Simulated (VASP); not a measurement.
Wanted: the native input for a VASP 6.6.1 run.

| Item | Value |
| --- | --- |
| Task | single point |
| Functional | PBEsol |
| Potentials or basis | VASP PAW PBE potentials, release 64 (B, N, C, O) |
| Cutoff | 520 eV |
| k mesh | 2 × 2 × 1 |
| Occupations | fermi-dirac, width 0.02 eV |
| Spin | no spin polarisation |
| Dipole correction | no |
| Further INCAR settings | LREAL = Auto; ALGO = Fast; EDIFF = 1e-07; NBANDS = 60 |

The structure of B9CN9O2 lies in POSCAR:

```
B9CN9O2
1.0
    7.5300000000      0.0000000000      0.0000000000
   -3.7650000000      6.5211710000      0.0000000000
    0.0000000000      0.0000000000     13.0000000000
B N C O
9 9 1 2
Direct
    0.0013928827      0.0015679699      0.0609240000
    0.0013252984      0.3349061081      0.0611210000
    0.0014077044      0.6681628192      0.0610051538
    0.3347305639      0.0015020308      0.0610068462
    0.3346491458      0.3348210007      0.0608523846
    0.3346424940      0.6682470066      0.0611016923
    0.6680287801      0.0016092202      0.0610588462
    0.6680890077      0.3348510567      0.0610435385
    0.6681062257      0.6682111234      0.0606416923
    0.2235937446      0.1126432661      0.0609211538
    0.2236002573      0.4459912184      0.0611195385
    0.2235927007      0.7793184690      0.0609230769
    0.5569337144      0.1126610543      0.0609810769
    0.5568950575      0.4459909118      0.0608619231
    0.5569618531      0.7793000674      0.0610276154
    0.8902591383      0.1126540003      0.0610768462
    0.8902540392      0.4459832444      0.0609261538
    0.8902767142      0.7793345704      0.0608414615
    0.5699406166      0.6273062001      0.3407835385
    0.4690915657      0.7050282840      0.3421000769
    0.6708177183      0.5496083449      0.3396828462
```

The cell was built by a generator and needn't be a form met in nature.

The input as run:

INCAR

```
  PREC = Accurate
  ENCUT = 520
  EDIFF = 1E-7
  ISMEAR = -1
  SIGMA = 0.02
  LREAL = Auto
  LASPH = T
  NELM = 100
  ALGO = Fast
  ISIF = 2
  LWAVE = F
  LCHARG = F
  GGA = PS
  NBANDS = 60
```

KPOINTS

```
regular mesh
0
Gamma
  2 2 1
```

Potentials or basis: VASP PAW PBE potentials, release 64 (B, N, C, O).

Command:

```console
$ cat potpaw_PBE.64/B/POTCAR potpaw_PBE.64/N/POTCAR potpaw_PBE.64/C/POTCAR potpaw_PBE.64/O/POTCAR > POTCAR
$ mpirun -np 1 vasp_std > vasp.out
```

It gave:

The largest force is 0.708 eV/Å and the band gap on the k mesh is 4.44 eV, direct.

Caveat: the k mesh is coarse (spacing up to 0.48 Å⁻¹), so the values aren't converged; the standard files for N, O and F lose accuracy on very short bonds; the PAW data sets were made with another functional, which shifts forces and pressure a little.

Run time: 6.4 min on 1 thread of Intel(R) Xeon(R) Platinum 8259CL CPU @ 2.50GHz (Skylake/Cascade Lake) (shared host), peak memory 0.73 GiB.
